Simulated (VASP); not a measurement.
# TiMoSe3 (Pmmm) in VASP: relaxation of cell and atoms with PBE

Aim: the relaxation of cell and atoms of TiMoSe3 with PBE.

Program: VASP 6.6.1. These are calculated values, not measurements. Logs are shortened: lines on timing, memory, paths and dates and some standing lists are left out, and cuts for length are marked.

**1. The structure**

It takes space group Pmmm (No. 47, orthorhombic). Conventional cell: a = 4.547 Å, b = 4.693 Å, c = 4.941 Å, α = 90.00°, β = 90.00°, γ = 90.00°. Around Ti (site symmetry mmm) lie 6 Se at 2.27 to 2.47 Å. Mo (site symmetry mmm) has 12 Se at 3.27 to 3.41 Å as nearest neighbours. Se (site symmetry mmm) has 2 Ti at 2.27 Å as nearest neighbours. Se (site symmetry mmm) is surrounded by 2 Ti at 2.47 Å. Se (site symmetry mmm) is surrounded by 2 Ti at 2.35 Å.

The cell was built by a generator and needn't be a form met in nature.

**2. Relaxation of cell and atoms, PBE**

The input, INCAR:

```
SYSTEM = TiMoSe3
PREC = Normal
ENCUT = 520
EDIFF = 1E-4
ISMEAR = 0
SIGMA = 0.15
LREAL = .FALSE.
LASPH = .TRUE.
NELM = 60
ALGO = Fast
ISIF = 3
LWAVE = .FALSE.
LCHARG = .FALSE.
GGA = PE
IBRION = 2
NSW = 24
EDIFFG = -0.08
```

The input, KPOINTS:

```
Automatic mesh
0
G
  3 3 3
  0 0 0
```

The input, POSCAR:

```
TiMoSe3
1.0
    4.5466730200      0.0000000000      0.0000000000
    0.0000000000      4.6933398900      0.0000000000
    0.0000000000      0.0000000000      4.9409135300
Ti Mo Se
1 1 3
Direct
    0.5000000000      0.5000000000      0.5000000000
    0.0000000000      0.0000000000      0.0000000000
    0.0000000000      0.5000000000      0.5000000000
    0.5000000000      0.5000000000      0.0000000000
    0.5000000000      0.0000000000      0.5000000000
```

Potentials or basis: VASP PAW PBE potentials, release 64 (Ti_sv, Mo_sv, Se).

Run with:

```
$ cat potpaw_PBE.64/Ti_sv/POTCAR potpaw_PBE.64/Mo_sv/POTCAR potpaw_PBE.64/Se/POTCAR > POTCAR
$ mpirun -np 1 vasp_std > vasp.out
```

OUTCAR:

```text
SYSTEM = TiMoSe3
   PREC = Normal
   ENCUT = 520
   EDIFF = 1E-4
   ISMEAR = 0
   LREAL = .FALSE.
   LASPH = .TRUE.
   NELM = 60
   ISIF = 3
   GGA = PE
   IBRION = 2
   NSW = 24
   EDIFFG = -0.08

 ion  position               nearest neighbor table
   1  0.500  0.500  0.500-   3 2.27   3 2.27   5 2.35   5 2.35   4 2.47   4 2.47
   2  0.000  0.000  0.000-
   3  0.000  0.500  0.500-   1 2.27   1 2.27
   4  0.500  0.500  0.000-   1 2.47   1 2.47
   5  0.500  0.000  0.500-   1 2.35   1 2.35

  LATTYP: Found a simple orthorhombic cell.
 ALAT       =     4.5466730200
 B/A-ratio  =     1.0322580642
 C/A-ratio  =     1.0867096684

  Lattice vectors:

 A1 = (   4.5466730200,   0.0000000000,   0.0000000000)
 A2 = (   0.0000000000,   4.6933398900,   0.0000000000)
 A3 = (   0.0000000000,   0.0000000000,   4.9409135300)

Analysis of symmetry for initial positions (statically):
=====================================================================
 Subroutine PRICEL returns:
 Original cell was already a primitive cell.

 Routine SETGRP: Setting up the symmetry group for a
 simple orthorhombic supercell.

 Subroutine GETGRP returns: Found  8 space group operations
 (whereof  8 operations were pure point group operations)
 out of a pool of  8 trial point group operations.

The static configuration has the point symmetry D_2h.

Analysis of symmetry for dynamics (positions and initial velocities):
=====================================================================
 Subroutine PRICEL returns:
 Original cell was already a primitive cell.

 Routine SETGRP: Setting up the symmetry group for a
 simple orthorhombic supercell.

 Subroutine GETGRP returns: Found  8 space group operations
 (whereof  8 operations were pure point group operations)
 out of a pool of  8 trial point group operations.

The dynamic configuration has the point symmetry D_2h.

 Subroutine INISYM returns: Found  8 space group operations
 (whereof  8 operations are pure point group operations),
 and found     1 'primitive' translations

----------------------------------------------------------------------------------------

                                     Primitive cell

  volume of cell :     105.4346

  direct lattice vectors                    reciprocal lattice vectors
     4.546673020  0.000000000  0.000000000     0.219941042  0.000000000  0.000000000
     0.000000000  4.693339890  0.000000000     0.000000000  0.213067884  0.000000000
     0.000000000  0.000000000  4.940913530     0.000000000  0.000000000  0.202391722

  length of vectors
     4.546673020  4.693339890  4.940913530     0.219941042  0.213067884  0.202391722

  position of ions in fractional coordinates (direct lattice)
     0.500000000  0.500000000  0.500000000
     0.000000000  0.000000000  0.000000000
     0.000000000  0.500000000  0.500000000
     0.500000000  0.500000000  0.000000000
     0.500000000  0.000000000  0.500000000

  ion indices of the primitive-cell ions
   primitive index   ion index
                 1           1
                 2           2
                 3           3
                 4           4
                 5           5

----------------------------------------------------------------------------------------

 KPOINTS: Automatic mesh

Automatic generation of k-mesh.
 Grid dimensions read from file:
 generate k-points for:    3    3    3

 Generating k-lattice:

  Cartesian coordinates                     Fractional coordinates (reciprocal lattice)
     0.073313681  0.000000000  0.000000000     0.333333333  0.000000000  0.000000000
     0.000000000  0.071022628  0.000000000     0.000000000  0.333333333  0.000000000
     0.000000000  0.000000000  0.067463907     0.000000000  0.000000000  0.333333333

  Length of vectors
     0.073313681  0.071022628  0.067463907

  Shift w.r.t. Gamma in fractional coordinates (k-lattice)
     0.000000000  0.000000000  0.000000000

 Subroutine IBZKPT returns following result:
 ===========================================

 Found      8 irreducible k-points:

 Following reciprocal coordinates:
            Coordinates               Weight
  0.000000  0.000000  0.000000      1.000000
  0.333333  0.000000  0.000000      2.000000
  0.000000  0.333333  0.000000      2.000000
  0.333333  0.333333  0.000000      4.000000
  0.000000  0.000000  0.333333      2.000000
  0.333333  0.000000  0.333333      4.000000
  0.000000  0.333333  0.333333      4.000000
  0.333333  0.333333  0.333333      8.000000
   k-points           NKPTS =      8   k-points in BZ     NKDIM =      8   number of bands    NBANDS=     26
   number of dos      NEDOS =    301   number of ions     NIONS =      5
   total plane-waves  NPLWV =  21952
   dimension x,y,z NGX =    28 NGY =   28 NGZ =   28
   dimension x,y,z NGXF=    56 NGYF=   56 NGZF=   56
   ions per type =               1   1   3
   NGX,Y,Z   is equivalent  to a cutoff of  10.24,  9.92,  9.42 a.u.
   NGXF,Y,Z  is equivalent  to a cutoff of  20.48, 19.84, 18.84 a.u.
 SYSTEM =  TiMoSe3
   PREC   = normal    normal or accurate (medium, high low for compatibility)
   ISTART =      0    job   : 0-new  1-cont  2-samecut
   ICHARG =      2    charge: 1-file 2-atom 10-const
   ISPIN  =      1    spin polarized calculation?
   LNONCOLLINEAR =      F non collinear calculations
   LSORBIT =      F    spin-orbit coupling
   LASPH  =      T    aspherical Exc in radial PAW
   ENCUT  =  520.0 eV  38.22 Ry    6.18 a.u.   8.45  8.73  9.19*2*pi/ulx,y,z
   NELM   =     60;   NELMIN=  2; NELMDL= -5     # of ELM steps
   EDIFF  = 0.1E-03   stopping-criterion for ELM
   LREAL  =      F    real-space projection
   EDIFFG = -.8E-01   stopping-criterion for IOM
   NSW    =     24    number of steps for IOM
   IBRION =      2    ionic relax: 0-MD 1-quasi-New 2-CG
   NFREE  =      1    steps in history (QN), initial steepest desc. (CG)
   ISIF   =      3    stress and relaxation
   ISYM   =      2    0-nonsym 1-usesym 2-fastsym
   POTIM  = 0.5000    time-step for ionic-motion
   TEBEG  =    0.0;   TEEND  =   0.0 temperature during run
   PSTRESS=    0.0 pullay stress
   NELECT =      44.0000    total number of electrons
   NUPDOWN=      -1.0000    fix difference up-down
   EMIN   =  10.00;   EMAX   =-10.00  energy-range for DOS
   EFERMI =   0.00;   METHOD = LEGACY
   ISMEAR =     0;   SIGMA  =   0.15  broadening in eV -4-tet -1-fermi 0-gaus
   EFERMI_NEDOS =   21; number of points for ismear=-14 and -15
   IALGO  =     68    algorithm
   IMIX   =      4    mixing-type and parameters
     AMIX     =   0.40;   BMIX     =  1.00
     AMIX_MAG =   1.60;   BMIX_MAG =  1.00
  volume/ion in A,a.u.               =      21.09       142.30
  Fermi-wavevector in a.u.,A,eV,Ry     =   1.223389  2.311871 20.363591  1.496682
  Thomas-Fermi vector in A             =   2.358502
   LORBIT       =      0    0 simple, 1 ext, 2 COOP (PROOUT), +10 PAW based schemes
   GGA     = PE    functional components
   LHFCALC =     F    Hartree Fock is set to
   AEXX    =    0.0000 exact exchange contribution
   IVDW    =     0    specifies the selected vdW correction
   LEPSILON=     F    determine dielectric tensor
   LRPA    =     F    only Hartree local field effects (RPA)
 conjugate gradient relaxation of ions
 non-spin polarized calculation
 RMM-DIIS sequential band-by-band and
 Gauss-broadening in eV      SIGMA  =   0.15
  energy-cutoff  :      520.00
  volume of cell :      105.43
 maximum number of plane-waves:      2855
   NGX = 17   NGY = 17   NGZ = 19

--------------------------------------- Ionic step        1  -------------------------------------------

 number of electron      43.9999987 magnetization

 Free energy of the ion-electron system (eV)
  ---------------------------------------------------
  ext. energy  EPLUGINS =         0.00000000
  ---------------------------------------------------
  free energy    TOTEN  =       -26.28298807 eV

  energy without entropy =      -26.18123310  energy(sigma->0) =      -26.23211058

------------------------ aborting loop because EDIFF is reached ----------------------------------------

  FORCE on cell =-STRESS in cart. coord.  units (eV):
  Direction    XX          YY          ZZ          XY          YZ          ZX
  --------------------------------------------------------------------------------------
  -------------------------------------------------------------------------------------
  Total        8.0677219      4.3742004     -0.1687728      0.0000000      0.0000000      0.0000000
  in kB      122.5966259     66.4700917     -2.5646619      0.0000000      0.0000000      0.0000000
  external PRESSURE =      62.1673519 kB  Pullay stress =       0.0000000 kB

 VOLUME and BASIS-vectors are now :
 -----------------------------------------------------------------------------
  energy-cutoff  :      520.00
  volume of cell :      105.43
      direct lattice vectors                 reciprocal lattice vectors
     4.546673020  0.000000000  0.000000000     0.219941042  0.000000000  0.000000000
     0.000000000  4.693339890  0.000000000     0.000000000  0.213067884  0.000000000
     0.000000000  0.000000000  4.940913530     0.000000000  0.000000000  0.202391722

 POSITION                                       TOTAL-FORCE (eV/Angst)
 -----------------------------------------------------------------------------------
      2.27334      2.34667      2.47046         0.000000      0.000000      0.000000
      0.00000      0.00000      0.00000         0.000000      0.000000      0.000000
      0.00000      2.34667      2.47046         0.000000      0.000000      0.000000
      2.27334      2.34667      0.00000         0.000000      0.000000      0.000000
      2.27334      0.00000      2.47046         0.000000      0.000000      0.000000
 -----------------------------------------------------------------------------------
    total drift:                                0.000000      0.000000      0.000000

  FREE ENERGIE OF THE ION-ELECTRON SYSTEM (eV)
  ---------------------------------------------------
  free  energy   TOTEN  =       -26.2829880683 eV

  energy  without entropy=      -26.1812330996  energy(sigma->0) =      -26.23211058

--------------------------------------- Ionic step        2  -------------------------------------------

 number of electron      43.9999952 magnetization

 E-fermi :   4.9023     XC(G=0):  -9.9590

 val. band max:        4.8182133946   @ k =   0.3333   0.3333   0.3333
 cond. band min:       4.9059712005   @ k =   0.0000   0.0000   0.3333
 fundamental gap:      0.0877578060
 Fermi energy:         4.9022922094

 k-point     1 :       0.0000    0.0000    0.0000
  band No.  band energies     occupation
      1     -56.3076      2.00000
      2     -52.7848      2.00000
      3     -30.3631      2.00000
      4     -30.3627      2.00000
      5     -30.3591      2.00000
      6     -29.0715      2.00000
[... 18 lines left out ...]
     25       4.4507      1.99998
     26       5.1721      0.01095
[... 262 lines left out ...]
 POSITION                                       TOTAL-FORCE (eV/Angst)
 -----------------------------------------------------------------------------------
      2.39113      2.41260      2.46778         0.000000      0.000000      0.000000
      0.00000      0.00000      0.00000         0.000000      0.000000      0.000000
      0.00000      2.41260      2.46778         0.000000      0.000000      0.000000
      2.39113      2.41260      0.00000         0.000000      0.000000      0.000000
      2.39113     -0.00000      2.46778         0.000000      0.000000      0.000000
 -----------------------------------------------------------------------------------
    total drift:                                0.000000      0.000000      0.000000

  FREE ENERGIE OF THE ION-ELECTRON SYSTEM (eV)
  ---------------------------------------------------
  free  energy   TOTEN  =       -26.5332980362 eV

  energy  without entropy=      -26.4318807540  energy(sigma->0) =      -26.48258940

--------------------------------------- Ionic step        4  -------------------------------------------

 number of electron      44.0000024 magnetization

 Free energy of the ion-electron system (eV)
  ---------------------------------------------------
  ext. energy  EPLUGINS =         0.00000000
  ---------------------------------------------------
  free energy    TOTEN  =       -26.55753092 eV

  energy without entropy =      -26.45860733  energy(sigma->0) =      -26.50806913

 E-fermi :   5.4281     XC(G=0): -10.2034

 val. band max:        5.4249548707   @ k =   0.0000   0.0000   0.3333
 cond. band min:       5.4341622947   @ k =   0.0000   0.3333   0.0000
 fundamental gap:      0.0092074240
 Fermi energy:         5.4280576440

 k-point     1 :       0.0000    0.0000    0.0000
  band No.  band energies     occupation
      1     -55.7676      2.00000
      2     -52.1207      2.00000
      3     -29.8244      2.00000
      4     -29.8196      2.00000
      5     -29.8189      2.00000
      6     -28.4334      2.00000
[... 18 lines left out ...]
     25       5.0399      1.99975
     26       5.7195      0.00600
[... 223 lines left out ...]
 POSITION                                       TOTAL-FORCE (eV/Angst)
 -----------------------------------------------------------------------------------
      2.40529      2.40712      2.42168         0.000000      0.000000      0.000000
      0.00000      0.00000      0.00000         0.000000      0.000000      0.000000
      0.00000      2.40712      2.42168         0.000000      0.000000      0.000000
      2.40529      2.40712      0.00000         0.000000      0.000000      0.000000
      2.40529     -0.00000      2.42168         0.000000      0.000000      0.000000
 -----------------------------------------------------------------------------------
    total drift:                                0.000000      0.000000      0.000000

  FREE ENERGIE OF THE ION-ELECTRON SYSTEM (eV)
  ---------------------------------------------------
  free  energy   TOTEN  =       -26.5575309240 eV

  energy  without entropy=      -26.4586073273  energy(sigma->0) =      -26.50806913

 reached required accuracy - stopping structural energy minimisation
```

Wall time 70 s (1 thread of Intel Xeon Platinum 8375C at 2.90GHz (Ice Lake), shared host); peak memory 0.17 GiB.

What came out:

```
Free energy                            : -26.5575 eV
Relaxed volume                         : 22.43 Å³/atom
Relaxed cell                           : a = 4.811 Å, b = 4.814 Å, c = 4.843 Å, α = 90.00°, β = 90.00°, γ = 90.00°
Space group after relaxing (to 0.05 Å) : Pm-3m (No. 221)
Energy gained by relaxing              : 54.9 meV/atom
Ionic steps                            : 4
Pressure after relaxing                : 0.0 GPa
Band gap on the k mesh                 : none (metal or under the smearing width)
```

Stress tensor (GPa, compression positive):
```
 0.22  0.00  0.00
 0.00  0.15  0.00
 0.00  0.00 -0.49
```

Step by step:
```tsv
step	energy change (eV)	largest force (eV/Å)	pressure (GPa)	volume (Å³)
1	0.0000	0.0000	6.22	105.43
2	-0.2025	0.0000	-3.41	118.25
3	-0.2503	0.0000	-1.08	113.89
4	-0.2745	0.0000	-0.04	112.17
```

Final structure:
```yaml
crystal:
  lattice:
    - [4.81059, 0.00000, 0.00000]
    - [0.00000, 4.81424, 0.00000]
    - [0.00000, 0.00000, 4.84336]
  atoms:
    - { symbol: Ti, position: [0.50000, 0.50000, 0.50000] }
    - { symbol: Mo, position: [0.00000, 0.00000, 0.00000] }
    - { symbol: Se, position: [0.00000, 0.50000, 0.50000] }
    - { symbol: Se, position: [0.50000, 0.50000, 0.00000] }
    - { symbol: Se, position: [0.50000, 0.00000, 0.50000] }
```

Caveat: the k mesh is coarse (spacing up to 0.46 Å⁻¹), so the values aren't converged; the relaxation stopped at a loose force limit of 0.08 eV/Å, so its end isn't a converged minimum.
